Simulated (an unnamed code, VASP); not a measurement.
# TiSe2 in two plane-wave programs, part 2 of 2

One calculation is typed for both programs; each brings its own data sets. How far apart do they land? The cell is taken from a series of runs on this material, whose earlier steps may have relaxed, scaled, displaced or heated it; both programs get it as it stands.

VASP 6.6.1 and the unnamed code.

So far: Starting point; VASP: zone-centre phonons, PBE, pair 1.

## (3) the unnamed code: zone-centre phonons, PBE, pair 1

Level of this step: the unnamed code beside VASP: Kohn-Sham DFT, plane waves, PBE (unnamed code).

The unnamed code runs on its PAW soft_1 files.

The same cell, functional and mesh now go to the unnamed code, which takes its cutoff from its data sets.

The input, input.yaml:

```yaml
crystal:
  lattice:
    - [3.5634389776, 0.0, 0.0]
    - [-1.7817194888, 3.0860286794, 0.0]
    - [0.0, 0.0, 30.46]
  atoms:
    - { symbol: Ti, position: [0.3333333333, 0.6666666667, 0.3282994091] }
    - { symbol: Se, position: [0.6666666667, 0.3333333333, 0.3808933674] }
    - { symbol: Se, position: [0.6666666667, 0.3333333333, 0.2757054507] }
  periodic: [true, true, false]
kpoints:
  mp_grid: { grid: [9, 9, 1] }
hamiltonian:
  xc: pbe
  pseudopotentials: { kind: paw, paw: { folder: soft_1 } }
scf:
  occupations: { method: fixed }
output:
  eigenvalues: true
phonons:
  method: dfpt
```

Started as:

```
> dft run input.yaml --threads 4 --pin off --max-ram 16384MiB --backend cpu --events-out ev --progress --plain --runs-dir out
```

Numbers of over 12 decimals in the logs are rounded to 6 here.

The log of the run:

```text
Warning: crystal.symmetry: narrowed to the stabiliser of the run's FFT grids — unitary ops 12 → 6. A phonons.method: dfpt run fills in the rows of the dynamical matrix that it does not solve by its symmetry operations, which is exact only for operations that map its FFT grids onto themselves: filled in by any other, the frequencies could depend on the order in which like atoms are typed, or, by more than the grids' own error, on where the crystal sits among the grids' points. Excluded: 6 operations. The run can therefore solve more perturbations, solve them on more k-points, or both, and cost more. [rest of the remark cut]
Engine: dft, aarch64-unknown-linux-gnu
Pseudopotentials: kind: paw
Pseudopotential: Ti, paw, valence charge 12, recommended cutoff 420 eV (normal), soft_1/Ti.paw
Pseudopotential: Se, paw, valence charge 16, recommended cutoff 420 eV (normal), soft_1/Se.paw
Functional definition: PBE
  parameter kappa = 0.804
  parameter beta = 0.066725
  exchange = pbe_x(kappa = kappa, mu = beta*pi^2/3)
  correlation = pbe_c(beta = beta)
Crystal: 3 atoms, lattice volume = 334.965 Å³
Basis set: ecut = 420 eV, 6455 PW (Γ), exchange–correlation on 48×48×432 points (8 copies of the dense FFT grid, shifted against one another)
Bands: 27, of which v1, the nominal top of the filled ones, is band 22 counted from 1 (21 counted from 0)
Symmetry: 12 space group operations
k-points: 25 of 81 (irreducible under 2 space group operations, time reversal used)
Non-local potential: Ti, projectors of the file, l = 0: 3, l = 1: 2, l = 2: 3, l = 3: 1
Non-local potential: Se, projectors of the file, l = 0: 2, l = 1: 2, l = 2: 3, l = 3: 1
PAW form: soft (Blöchl's): semilocal exchange-correlation on the pseudo side does not see the compensation charge
PAW one-centre angular grid: Ti, 590 points (default); XC on 64 Gauss nodes
PAW one-centre angular grid: Se, 590 points (default); XC on 64 Gauss nodes
Initial density: superposition of atomic densities (neutral atoms: chi_scale 0, normalization atom)
Initial wavefunctions: pseudopotential atomic-orbital guess
Functional: x = pbe(κ = 0.804, μ = 0.219515), c = pbe(β = 0.066725)
SCF iter   1: F=—  HF=-13441.295650 eV  |F-HF|=—  |Δ(HF+E_count)|=         —  Δρ=2.38e-2  dr2=2.34e0  ethr=3.10e-3  ⟨swp⟩=6.0  Hψ=2795  notcnv=0  defer=58
preconditioner: auto → Resta (q_TF=auto, 1.945 Å⁻¹)  ε∞=2.2  [insulator: Δε(μ)=0.944 eV  Ē_g=7.344 eV  n_scr=18 (ndim 8)  ℏωp=8.1 eV  f_vac=0.766  ε∞_Penn≈2.2  vacuum switching on, ρ_ref=3.9e-3 e/Å³]
SCF iter   2: F=—  HF=-13441.413982 eV  |F-HF|=—  |Δ(HF+E_count)|=   1.18e-1  Δρ=3.06e-2  dr2=6.57e0  ethr=3.10e-3  ⟨swp⟩=4.1  Hψ=1782  notcnv=0  defer=52  recentre
SCF iter   3: F=—  HF=-13440.968613 eV  |F-HF|=—  |Δ(HF+E_count)|=   4.45e-1  Δρ=1.48e-2  dr2=9.58e-1  ethr=3.10e-3  ⟨swp⟩=4.0  Hψ=1269  notcnv=0  defer=51
SCF iter   4: F=—  HF=-13440.824427 eV  |F-HF|=—  |Δ(HF+E_count)|=   1.44e-1  Δρ=2.91e-3  dr2=2.23e-2  ethr=2.18e-3  ⟨swp⟩=2.3  Hψ=1131  notcnv=0  defer=41
SCF iter   5: F=—  HF=-13440.829950 eV  |F-HF|=—  |Δ(HF+E_count)|=   5.52e-3  Δρ=1.64e-3  dr2=1.04e-2  ethr=5.06e-5  ⟨swp⟩=3.1  Hψ=1218  notcnv=0  defer=72
SCF iter   6: F=—  HF=-13440.828647 eV  |F-HF|=—  |Δ(HF+E_count)|=   1.30e-3  Δρ=3.01e-4  dr2=1.89e-4  ethr=2.36e-5  ⟨swp⟩=2.6  Hψ=902  notcnv=0  defer=74
SCF iter   7: F=—  HF=-13440.828734 eV  |F-HF|=—  |Δ(HF+E_count)|=   8.75e-5  Δρ=7.95e-5  dr2=2.19e-5  ethr=4.29e-7  ⟨swp⟩=2.9  Hψ=1291  notcnv=0  defer=75
SCF iter   8: F=—  HF=-13440.828740 eV  |F-HF|=—  |Δ(HF+E_count)|=   5.30e-6  Δρ=4.21e-5  dr2=4.50e-6  ethr=4.99e-8  ⟨swp⟩=3.9  Hψ=1509  notcnv=0  defer=72
SCF iter   9: F=—  HF=-13440.828738 eV  |F-HF|=—  |Δ(HF+E_count)|=   1.94e-6  Δρ=1.86e-5  dr2=1.41e-6  ethr=1.02e-8  ⟨swp⟩=2.4  Hψ=972  notcnv=0  defer=70
SCF iter  10: F=—  HF=-13440.828791 eV  |F-HF|=—  |Δ(HF+E_count)|=   5.39e-5  Δρ=4.09e-6  dr2=6.66e-8  ethr=3.20e-9  ⟨swp⟩=2.0  Hψ=873  notcnv=0  defer=70
SCF iter  11: F=—  HF=-13440.828791 eV  |F-HF|=—  |Δ(HF+E_count)|=   4.13e-9  Δρ=2.43e-7  dr2=3.86e-10  ethr=1.51e-10  ⟨swp⟩=2.8  Hψ=1105  notcnv=0  defer=66
SCF iter  12: F=-13440.828791 eV  HF=-13440.828791 eV  |F-HF|=1.09e-11  |Δ(HF+E_count)|=  7.51e-10  Δρ=7.00e-8  dr2=2.66e-11  ethr=1.00e-12  ⟨swp⟩=22.2  Hψ=5854  notcnv=0
SCF 1 converged in 12 iterations: F = -13440.828791 eV  dr2 = 2.66e-11
  greatest PAW one-centre occupation: 1.000 electrons in one spin orbital (limit 2), on the Se atom at site 2 (counted from 0), in its partial waves of l = 2
DFPT response loops at Γ: preconditioner auto → none (the input reference at scf.mixing.eps_inf says where Resta's filter doesn't serve); β = 0.50; Broyden in place of MSR1
SCF converged after 12 iterations
Free energy (F): -13440.828791 eV
Harris-Foulkes:  -13440.828791 eV  (|F-HF|=1.09e-11)
Internal energy: -13440.828791 eV  (E = F + TS)
E sigma→0 (E₀):  -13440.828791 eV
Fermi energy:    -6.206501 eV
--- Per-component energies (eV) ---
  E_band       = -1583.861361
  E_kinetic    = 499.269250
  E_local      = -101044.290943  (includes V_loc(G=0)·N_el)
  E_nonlocal   = -648.910834
  E_hartree    = 50242.028291
  E_xc         = -286.002345
  E_vxc        = -325.644618  (∫ρ·V_xc dr)
  E_paw        = -5301.295194  (= ΣΔE_a)
  E_vpaw       = -548.340435  (= ΣTr[D̂ρ^β])
  E_aug_tail   = -0.000851  (compensation charges beyond the density's cutoff)
  E_ewald      = 43098.373835
  E_smearing   = -0.000000  (= −TS)
  E_closure    = -0.000000  (closes the sum)
  Σ components = -13440.828791   (vs F -13440.828791, Δ=0.00e0)
--- Band table (eV; the first three rows and the last of 25) ---
  k-point 0: bands = [... 18 lower, -7.2205, -6.6024, -6.3510, -6.3510, -4.7011, -3.2650, -3.2650, -3.0671, ... 1 higher]
  k-point 1: bands = [... 18 lower, -7.1565, -6.9785, -6.5464, -6.2606, -4.8292, -3.5223, -3.3718, -3.2418, ... 1 higher]
  k-point 2: bands = [... 18 lower, -7.7588, -6.9950, -6.9580, -6.3724, -5.2106, -3.6160, -3.6075, -3.5241, ... 1 higher]
  k-point 24: bands = [... 18 lower, -8.8326, -7.8192, -7.7196, -6.4303, -5.4241, -3.9191, -3.7391, -3.2872, ... 1 higher]
--- Phonons (Γ-DFPT): 6 representative perturbations + reference, on 25 of 81 k-points (Σ response iterations 31) ---
  ASR residual: 1.383e-4 → 0.000e0 eV/Å²; symmetrization residual: 1.494e-5 eV/Å²
  The last average, over the group as it would stand without the narrowing to the FFT grids, took up to 1.398e-6 eV/Å² of the zone centre's force constants
  ASR residual per site (eV/Å²): 1.38e-4 8.19e-5 8.47e-5
  Γ frequencies (cm⁻¹): 0.00 0.00 0.00 50.22 50.22 209.46 224.68 224.68 278.29
  non-analytic LO–TO correction: not included (Born effective charges unavailable; polar crystals: no LO–TO splitting at Γ)
```

Wall time 55 s (4 threads of Arm Neoverse V1, shared host); peak memory 1.3 GiB.

## (4) Differences

Known differences besides the potentials themselves: fixed occupations in the unnamed code, narrow Gaussian smearing in VASP; the unnamed code cuts the interaction across the vacuum, VASP repeats the sheet without a dipole correction; the data sets hold 44 valence electrons in the unnamed code (on its PAW soft_1 files) and 24 in VASP; the cutoff is 420 eV in the unnamed code and 500 eV in VASP. Total energies have different zeros and are not compared.

The two programs side by side:

```
                  quantity  unnamed  VASP  difference
optical mode 1 to 2 (cm⁻¹)    50.2   50.6     -0.84 %
     optical mode 3 (cm⁻¹)   209.5  209.8     -0.18 %
optical mode 4 to 5 (cm⁻¹)   224.7  225.7     -0.45 %
     optical mode 6 (cm⁻¹)   278.3  278.7     -0.16 %
```

Modes are paired by rising frequency, not by their patterns, so a pair may set unlike modes beside each other; they are those without the splitting of longitudinal modes. Where the cell holds vacuum, a pressure given here is an average over it and none of the material.

## (5) the unnamed code: zone-centre phonons, PBE, pair 2

Second derivatives magnify differences that forces hide, and they need a tight electronic threshold.

The cell is taken from a series of runs on this material, whose earlier steps may have relaxed, scaled, displaced or heated it; both programs get it as it stands.

input.yaml, the sections that differ from step 3:

```yaml
crystal:
  lattice:
    - [3.6333103302, 0.0, 0.0]
    - [-1.8166551651, 3.0255183131, 0.0]
    - [0.0, 0.0, 30.46]
  atoms:
    - { symbol: Ti, position: [0.331430879, 0.662861758, 0.3282994091] }
    - { symbol: Se, position: [0.6676178938, 0.3352357876, 0.3808953075] }
    - { symbol: Se, position: [0.6676178938, 0.3352357876, 0.2757035107] }
  periodic: [true, true, false]
# kpoints, hamiltonian, scf, output, phonons: as in step 3
```

The log of the run:

```text
[...]
Crystal: 3 atoms, lattice volume = 334.836 Å³
Basis set: ecut = 420 eV, 6457 PW (Γ), exchange–correlation on 60×60×432 points (8 copies of the dense FFT grid, shifted against one another)
Bands: 27, of which v1, the nominal top of the filled ones, is band 22 counted from 1 (21 counted from 0)
Symmetry: 4 space group operations
[...]
k-point 2: bands = [... 18 lower, -7.7016, -7.1370, -7.1034, -6.3386, -5.1664, -3.7047, -3.5603, -3.5411, ... 1 higher]
  k-point 24: bands = [... 18 lower, -8.7556, -7.7843, -7.7588, -6.4816, -5.3744, -4.0105, -3.7205, -3.2252, ... 1 higher]
[...]
ASR residual: 5.476e-5 → 0.000e0 eV/Å²; symmetrization residual: 6.043e-6 eV/Å²
[...]
ASR residual per site (eV/Å²): 5.48e-5 2.85e-5 8.49e-6
  Γ frequencies (cm⁻¹): 0.00 0.00 0.00 42.40 55.06 207.34 222.50 226.24 278.38
[...]
[key lines of the parts left out:]
SCF converged after 13 iterations
Free energy (F): -13440.817371 eV
Fermi energy:    -6.187227 eV
```

The job ended after 81 s (4 threads of Arm Neoverse V1, shared host; peak memory 1.4 GiB).

## (6) VASP: zone-centre phonons, PBE, pair 2

The same cell, functional and mesh now go to VASP, with its own data sets.

The input, INCAR:

```
SYSTEM = TiSe2
PREC = Accurate
ENCUT = 500
EDIFF = 1E-08
NELM = 120
ISMEAR = 0
SIGMA = 0.01
LREAL = .FALSE.
ALGO = Normal
GGA = PE
NBANDS = 18
LASPH = .TRUE.
LORBIT = 11
LWAVE = .FALSE.
LCHARG = .FALSE.
ISIF = 2
IBRION = 8
GGA_COMPAT = .FALSE.
EFERMI = MIDGAP
NELMDL = -8
KPAR = 2
```

The input, POSCAR:

```
TiSe2
1.0
    3.6333103302      0.0000000000      0.0000000000
   -1.8166551651      3.0255183131      0.0000000000
    0.0000000000      0.0000000000     30.4600000000
Ti Se
1 2
Direct
    0.3314308790      0.6628617580      0.3282994091
    0.6676178938      0.3352357876      0.3808953075
    0.6676178938      0.3352357876      0.2757035107
```

The input, KPOINTS:

```
Automatic mesh
0
Gamma
9 9 1
0 0 0
```

Potentials, in the order of the species: Ti_sv and Se (PBE family, release 64).

Started as:

```
> mpirun -np 2 vasp_std
```

The log of the run:

```text
[... set-up lines as in an earlier step ...]
 entering main loop
       N       E                     dE             d eps       ncg     rms          rms(c)
DAV:   1     0.162603020852E+03    0.16260E+03   -0.10146E+04  1100   0.951E+02
DAV:   2     0.321285002359E+01   -0.15939E+03   -0.15605E+03  1222   0.231E+02
DAV:   3    -0.199049302057E+02   -0.23118E+02   -0.22823E+02  1588   0.808E+01
DAV:   4    -0.210134737581E+02   -0.11085E+01   -0.11048E+01  1272   0.166E+01
[...]
DAV:  29    -0.178069193363E+02   -0.78849E-07    0.52045E-10   704   0.220E-04    0.327E-05
DAV:  30    -0.178069194026E+02   -0.66275E-07    0.69011E-10   712   0.880E-05    0.105E-05
DAV:  31    -0.178069194085E+02   -0.58631E-08    0.12715E-09   558   0.322E-05
   1 F= -.17806919E+02 E0= -.17806919E+02  d E =0.000000E+00
 Linear response reoptimize wavefunctions to high precision
DAV:   1    -0.178069194130E+02   -0.45839E-08    0.12559E-09   646   0.400E-05
DAV:   2    -0.178069194131E+02   -0.12733E-10    0.12967E-09   546   0.124E-05
[...]
RMM:  14    -0.762797708506E-01   -0.27147E-07   -0.10181E-07  2365   0.119E-04    0.554E-06
RMM:  15    -0.762797598189E-01    0.11032E-07    0.99099E-08  2375   0.694E-05    0.608E-06
RMM:  16    -0.762797680771E-01   -0.82582E-08   -0.37232E-08  2277   0.398E-05    0.370E-06
 first order change of Fermi-energy  -0.20758E+00
 force on displaced ion       2 direction 2 :  -0.000  -1.937  -0.317
 Linear response progress:
  Degree of freedom:   6/  6
       N       E                     dE             d eps       ncg     rms          rms(c)
RMM:   1    -0.125961035735E+00   -0.12596E+00    0.12884E-02  2181   0.150E+00
RMM:   2    -0.120901716765E+00    0.50593E-02   -0.45121E-03  1806   0.342E-01    0.119E-01
RMM:   3    -0.121059187439E+00   -0.15747E-03   -0.90484E-04  1749   0.215E-01    0.121E-01
RMM:   4    -0.120945632355E+00    0.11356E-03   -0.39913E-04  1778   0.155E-01    0.517E-02
[...]
RMM:  18    -0.121061161651E+00   -0.34967E-07    0.12904E-08  2312   0.461E-05    0.145E-05
RMM:  19    -0.121061175819E+00   -0.14168E-07   -0.11878E-08  2182   0.327E-05    0.609E-06
RMM:  20    -0.121061182107E+00   -0.62883E-08   -0.61192E-09  2111   0.237E-05    0.348E-06
 first order change of Fermi-energy  -0.24453E+00
 force on displaced ion       2 direction 3 :  -0.000  -0.272  -9.007
 Linear response finished
```

From OUTCAR (step 6):

```text
  Total       -1.8066707     -0.6185977      0.0554464      0.0000000      0.0000000      0.0000000
  in kB       -8.6448491     -2.9599657      0.2653089      0.0000000      0.0000000      0.0000000
  external PRESSURE =      -3.7798353 kB  Pullay stress =       0.0000000 kB

 POSITION                                       TOTAL-FORCE (eV/Angst)
 -----------------------------------------------------------------------------------
      0.00000      2.00550     10.00000        -0.000000     -0.003520      0.000000
      1.81666      1.01426     11.60207         0.000000      0.001760      0.021068
      1.81666      1.01426      8.39793         0.000000      0.001760     -0.021068
 -----------------------------------------------------------------------------------
    total drift:                                0.000000     -0.000117     -0.000013

[... 2 further parts left out ...]
```

## (7) Comparison

What differs besides the data sets and the points named for the pairs above, as far as they apply: the data sets hold 44 valence electrons in the unnamed code (on its PAW soft_1 files) and 24 in VASP. Total energies have different zeros and are not compared.

The two programs side by side:

```
             quantity  unnamed  VASP  difference
optical mode 1 (cm⁻¹)    42.4   43.1        -0.7
optical mode 2 (cm⁻¹)    55.1   55.6     -0.91 %
optical mode 3 (cm⁻¹)   207.3  207.8     -0.21 %
optical mode 4 (cm⁻¹)   222.5  223.8     -0.56 %
optical mode 5 (cm⁻¹)   226.2  227.4     -0.49 %
optical mode 6 (cm⁻¹)   278.4  279.0     -0.22 %
```

Modes are paired by rising frequency, not by their patterns, so a pair may set unlike modes beside each other; they are those without the splitting of longitudinal modes. Where the cell holds vacuum, a pressure given here is an average over it and none of the material.

## (8) Outcome

```yaml
r_m_s_difference_of_the_optical_zone_centre_modes_each_program_s_sorted_by_frequency_zone_centre_phonons_pbe_pair_1: 0.68 cm⁻¹
difference_in_optical_mode_1_to_2_zone_centre_phonons_pbe_pair_1: -0.8 %
r_m_s_difference_of_the_optical_zone_centre_modes_each_program_s_sorted_by_frequency_zone_centre_phonons_pbe_pair_2: 0.82 cm⁻¹
difference_in_optical_mode_2_zone_centre_phonons_pbe_pair_2: -0.9 %
```

The r.m.s. difference of the optical zone-centre modes, each program's sorted by frequency is 0.68 cm⁻¹ (zone-centre phonons, PBE, pair 1). The data sets hold unlike numbers of valence electrons (44 in the unnamed code and 24 in VASP), so part of the differences may come from the potentials. Among the rows given in per cent, the largest difference of the zone-centre phonons, PBE, pair 1 pair is in optical mode 1 to 2, -0.8 %. Among the rows given in per cent, the largest difference of the zone-centre phonons, PBE, pair 2 pair is in optical mode 2, -0.9 %. How closely two codes agree says nothing of how well the functional describes the real material.

[Lines on the potential files, build, host, timing and source positions are cut from VASP's logs without a mark.]

[Logs are printed without paths, hosts, clocks, repeated set-up lines and the standing remarks that a program may print on its own settings, such as how far it seeks lower states.]

[Hosts, paths, dates, database ids (printed as entryN), source tags and the programs' standing remarks are cut or masked in the printed files.]

[VASP runs that did not converge can be left out without a line of their own.]
